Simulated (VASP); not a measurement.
All values below come from PBEsol GGA, VASP's PBE PAW potentials (set 64) (plane waves; VASP 6.6.1).

The input files of a VASP run:

KPOINTS:
```
Automatic mesh
0
Gamma
14 14 1
0 0 0
```

INCAR:
```
! general
SYSTEM   =  W2C
PREC     =  Accurate
ENCUT    =  560
LREAL    =  .False.
LASPH    =  .True.

! electronic loop
EDIFF    =  1E-09   ! SCF stop (eV)
NELM     =  100
ALGO     =  Normal   ! blocked Davidson
LMAXMIX  =  6   ! l cut-off of mixed one-centre charges

! smearing
ISMEAR   =  0   ! Gaussian
SIGMA    =  0.2   ! width (eV)

! functional
GGA      =  PS

! ions
IBRION   =  2   ! conjugate gradients
NSW      =  50
ISIF     =  2   ! forces and stress, cell fixed
EDIFFG   =  -0.005   ! ionic stop

! output
LWAVE    =  .False.
LCHARG   =  .False.
```

File POSCAR:
```
W2C
1
    3.1256760000     0.0000000000     0.0000000000
   -1.5628380000     2.7069150000     0.0000000000
    0.0000000000     0.0000000000    16.5413520000
C W
1 2
Direct
  0.0000000000   0.0000000000   0.5000000000
  0.3333330000   0.6666670000   0.5768180000
  0.6666670000   0.3333330000   0.4231820000
```

POTCAR, in this order: C W_sv (PBE.64 set). Program: vasp_std.

The run wrote:

File OSZICAR:
```
...
DAV:  22    -0.330249073128E+02   -0.25091E-07   -0.13968E-09   708   0.138E-04    0.132E-05
DAV:  23    -0.330249073140E+02   -0.12192E-08   -0.10190E-10   588   0.651E-05    0.481E-06
DAV:  24    -0.330249073142E+02   -0.17781E-09   -0.31511E-12   588   0.409E-05
   1 F= -.33024907E+02 E0= -.33001869E+02  d E =-.330249E+02
       N       E                     dE             d eps       ncg     rms          rms(c)
DAV:   1    -0.310748211440E+02    0.19501E+01   -0.12506E+02  1052   0.197E+02    0.630E+00
DAV:   2    -0.337005182911E+02   -0.26257E+01   -0.27990E+01   960   0.442E+01    0.405E+00
DAV:   3    -0.336482774730E+02    0.52241E-01   -0.84195E-01  1168   0.910E+00    0.139E+00
DAV:   4    -0.336525755959E+02   -0.42981E-02   -0.57083E-02  1096   0.181E+00    0.376E-01
DAV:   5    -0.336517956228E+02    0.77997E-03   -0.11231E-02  1256   0.937E-01    0.769E-02
DAV:   6    -0.336517812208E+02    0.14402E-04   -0.96463E-04  1128   0.225E-01    0.346E-02
DAV:   7    -0.336518087283E+02   -0.27508E-04   -0.17051E-04  1144   0.125E-01    0.149E-02
DAV:   8    -0.336518192611E+02   -0.10533E-04   -0.23112E-05  1072   0.404E-02    0.530E-03
DAV:   9    -0.336518197112E+02   -0.45007E-06   -0.36383E-06  1260   0.173E-02    0.228E-03
DAV:  10    -0.336518200019E+02   -0.29067E-06   -0.70109E-07  1052   0.679E-03    0.787E-04
DAV:  11    -0.336518203011E+02   -0.29925E-06   -0.17308E-07  1180   0.305E-03    0.444E-04
DAV:  12    -0.336518208273E+02   -0.52618E-06   -0.64806E-08  1124   0.120E-03    0.226E-04
DAV:  13    -0.336518215396E+02   -0.71225E-06   -0.76922E-08   852   0.871E-04    0.114E-04
DAV:  14    -0.336518219910E+02   -0.45142E-06   -0.53691E-08   872   0.597E-04    0.797E-05
DAV:  15    -0.336518221410E+02   -0.14998E-06   -0.14470E-08   856   0.282E-04    0.241E-05
DAV:  16    -0.336518221968E+02   -0.55799E-07   -0.30006E-09   692   0.106E-04    0.254E-05
DAV:  17    -0.336518222233E+02   -0.26501E-07   -0.15917E-09   632   0.807E-05    0.104E-05
DAV:  18    -0.336518222278E+02   -0.45220E-08   -0.23479E-10   588   0.496E-05    0.933E-06
DAV:  19    -0.336518222283E+02   -0.54797E-09   -0.30423E-11   552   0.294E-05
   2 F= -.33651822E+02 E0= -.33622097E+02  d E =-.626915E+00
       N       E                     dE             d eps       ncg     rms          rms(c)
DAV:   1    -0.334825275015E+02    0.16929E+00   -0.12510E+01  1080   0.661E+01    0.224E+00
DAV:   2    -0.337052849831E+02   -0.22276E+00   -0.23954E+00   960   0.130E+01    0.141E+00
DAV:   3    -0.336988672625E+02    0.64177E-02   -0.82626E-02  1140   0.276E+00    0.530E-01
DAV:   4    -0.336992209285E+02   -0.35367E-03   -0.50844E-03  1068   0.559E-01    0.121E-01
DAV:   5    -0.336988867177E+02    0.33421E-03   -0.20982E-03  1204   0.396E-01    0.232E-02
DAV:   6    -0.336988895437E+02   -0.28260E-05   -0.14996E-04  1072   0.979E-02    0.120E-02
DAV:   7    -0.336988891391E+02    0.40453E-06   -0.19969E-05  1204   0.427E-02    0.454E-03
DAV:   8    -0.336988900692E+02   -0.93010E-06   -0.24441E-06  1056   0.128E-02    0.185E-03
DAV:   9    -0.336988902176E+02   -0.14841E-06   -0.20495E-07  1212   0.388E-03    0.771E-04
DAV:  10    -0.336988904540E+02   -0.23632E-06   -0.13748E-07  1032   0.341E-03    0.221E-04
DAV:  11    -0.336988908780E+02   -0.42402E-06   -0.49835E-08  1056   0.121E-03    0.157E-04
DAV:  12    -0.336988913394E+02   -0.46139E-06   -0.43265E-08   860   0.497E-04    0.113E-04
DAV:  13    -0.336988916827E+02   -0.34333E-06   -0.38666E-08   852   0.397E-04    0.495E-05
DAV:  14    -0.336988917896E+02   -0.10691E-06   -0.61438E-09   856   0.163E-04    0.296E-05
DAV:  15    -0.336988919225E+02   -0.13290E-06   -0.13516E-08   764   0.188E-04    0.187E-05
DAV:  16    -0.336988919385E+02   -0.15970E-07   -0.71746E-10   636   0.565E-05    0.912E-06
DAV:  17    -0.336988919436E+02   -0.50859E-08   -0.25753E-10   568   0.427E-05    0.455E-06
DAV:  18    -0.336988919444E+02   -0.81627E-09   -0.20153E-11   540   0.225E-05
   3 F= -.33698892E+02 E0= -.33667288E+02  d E =-.673985E+00
       N       E                     dE             d eps       ncg     rms          rms(c)
DAV:   1    -0.336971100951E+02    0.17818E-02   -0.88005E-02  1132   0.558E+00    0.192E-01
DAV:   2    -0.336986348417E+02   -0.15247E-02   -0.16366E-02   960   0.107E+00    0.120E-01
DAV:   3    -0.336985882122E+02    0.46630E-04   -0.61539E-04  1136   0.233E-01    0.472E-02
DAV:   4    -0.336985912950E+02   -0.30828E-05   -0.35692E-05  1056   0.475E-02    0.108E-02
DAV:   5    -0.336985883281E+02    0.29669E-05   -0.17236E-05  1168   0.363E-02    0.200E-03
DAV:   6    -0.336985883706E+02   -0.42547E-07   -0.12364E-06  1040   0.919E-03    0.103E-03
DAV:   7    -0.336985884063E+02   -0.35706E-07   -0.15658E-07  1244   0.349E-03    0.349E-04
DAV:   8    -0.336985884503E+02   -0.43950E-07   -0.18462E-08  1076   0.109E-03    0.183E-04
DAV:   9    -0.336985884743E+02   -0.24052E-07   -0.18302E-09   812   0.277E-04    0.585E-05
DAV:  10    -0.336985885067E+02   -0.32348E-07   -0.21048E-09   708   0.315E-04    0.227E-05
DAV:  11    -0.336985885314E+02   -0.24735E-07   -0.92397E-10   644   0.130E-04    0.126E-05
DAV:  12    -0.336985885467E+02   -0.15300E-07   -0.73293E-10   620   0.741E-05    0.160E-05
DAV:  13    -0.336985885521E+02   -0.53656E-08   -0.34686E-10   568   0.543E-05    0.736E-06
DAV:  14    -0.336985885531E+02   -0.98589E-09   -0.45227E-11   532   0.351E-05
   4 F= -.33698589E+02 E0= -.33667156E+02  d E =-.673681E+00
       N       E                     dE             d eps       ncg     rms          rms(c)
DAV:   1    -0.336968635492E+02    0.17250E-02   -0.12050E-01  1132   0.653E+00    0.225E-01
DAV:   2    -0.336989425355E+02   -0.20790E-02   -0.22333E-02   960   0.125E+00    0.139E-01
DAV:   3    -0.336988751146E+02    0.67421E-04   -0.84659E-04  1136   0.272E-01    0.559E-02
DAV:   4    -0.336988782359E+02   -0.31214E-05   -0.49483E-05  1056   0.556E-02    0.127E-02
DAV:   5    -0.336988738977E+02    0.43383E-05   -0.24906E-05  1184   0.435E-02    0.236E-03
DAV:   6    -0.336988739913E+02   -0.93632E-07   -0.17311E-06  1032   0.110E-02    0.128E-03
DAV:   7    -0.336988740322E+02   -0.40887E-07   -0.21469E-07  1236   0.410E-03    0.426E-04
DAV:   8    -0.336988740549E+02   -0.22686E-07   -0.25896E-08  1076   0.129E-03    0.212E-04
DAV:   9    -0.336988740710E+02   -0.16072E-07   -0.21565E-09   908   0.314E-04    0.687E-05
DAV:  10    -0.336988740865E+02   -0.15587E-07   -0.13915E-09   644   0.344E-04    0.181E-05
DAV:  11    -0.336988740967E+02   -0.10157E-07   -0.47004E-10   568   0.138E-04    0.179E-05
DAV:  12    -0.336988741075E+02   -0.10849E-07   -0.47035E-10   608   0.756E-05    0.108E-05
DAV:  13    -0.336988741125E+02   -0.49386E-08   -0.31899E-10   572   0.840E-05    0.142E-05
DAV:  14    -0.336988741138E+02   -0.13324E-08   -0.62203E-11   520   0.633E-05    0.527E-06
DAV:  15    -0.336988741139E+02   -0.11687E-09   -0.33953E-12   508   0.309E-05
   5 F= -.33698874E+02 E0= -.33667245E+02  d E =-.285561E-03
       N       E                     dE             d eps       ncg     rms          rms(c)
DAV:   1    -0.336988104197E+02    0.63694E-04   -0.49159E-03  1132   0.132E+00    0.453E-02
DAV:   2    -0.336988957034E+02   -0.85284E-04   -0.91229E-04   960   0.252E-01    0.281E-02
DAV:   3    -0.336988932251E+02    0.24784E-05   -0.34316E-05  1136   0.549E-02    0.112E-02
DAV:   4    -0.336988935580E+02   -0.33290E-06   -0.20000E-06  1052   0.112E-02    0.256E-03
DAV:   5    -0.336988934774E+02    0.80582E-07   -0.98206E-07  1188   0.862E-03    0.475E-04
DAV:   6    -0.336988934811E+02   -0.37480E-08   -0.69291E-08  1032   0.218E-03    0.253E-04
DAV:   7    -0.336988934843E+02   -0.31705E-08   -0.86055E-09  1116   0.820E-04    0.864E-05
DAV:   8    -0.336988934892E+02   -0.48644E-08   -0.98700E-10   648   0.286E-04    0.367E-05
DAV:   9    -0.336988934906E+02   -0.14379E-08   -0.14942E-10   528   0.127E-04    0.169E-05
DAV:  10    -0.336988934915E+02   -0.88994E-09   -0.10228E-10   520   0.110E-04
   6 F= -.33698893E+02 E0= -.33667300E+02  d E =-.304938E-03
```

File OUTCAR:
```
------------------------ aborting loop because EDIFF is reached ----------------------------------------
  FORCE on cell =-STRESS in cart. coord.  units (eV):
  Direction    XX          YY          ZZ          XY          YZ          ZX
  --------------------------------------------------------------------------------------
  Total       -5.2172162     -5.2172169     -0.0223982      0.0000000      0.0000000      0.0000000
  in kB      -59.7255058    -59.7255138     -0.2564090      0.0000000      0.0000000      0.0000000
  external PRESSURE =     -39.9024762 kB  Pullay stress =       0.0000000 kB
  volume of cell :      139.96
      direct lattice vectors                 reciprocal lattice vectors
     3.125676000  0.000000000  0.000000000     0.319930793  0.184712117  0.000000000
    -1.562838000  2.706915000  0.000000000     0.000000000  0.369424234  0.000000000
     0.000000000  0.000000000 16.541352000     0.000000000  0.000000000  0.060454551
  FREE ENERGIE OF THE ION-ELECTRON SYSTEM (eV)
  ---------------------------------------------------
  free  energy   TOTEN  =       -33.6988934915 eV

  energy  without entropy=      -33.6357058042  energy(sigma->0) =      -33.66729965

 reached required accuracy - stopping structural energy minimisation
```
(Selected blocks of OUTCAR.)

**CONTCAR**
```
W2C
   1.00000000000000
     3.1256759999999999    0.0000000000000000    0.0000000000000000
    -1.5628379999999999    2.7069150000000000    0.0000000000000000
     0.0000000000000000    0.0000000000000000   16.5413519999999998
  C               W
     1     2
Direct
     1.0000000000000000    0.0000000000000000    0.5000000000000000
     0.3333330000000032    0.6666669999999968    0.5652796045546221
     0.6666669999999968    0.3333330000000032    0.4347203954453778
```

The cell holds a wide vacuum, so values per volume refer to the whole cell.

The cell is a sheet with vacuum, built from a generated structure.
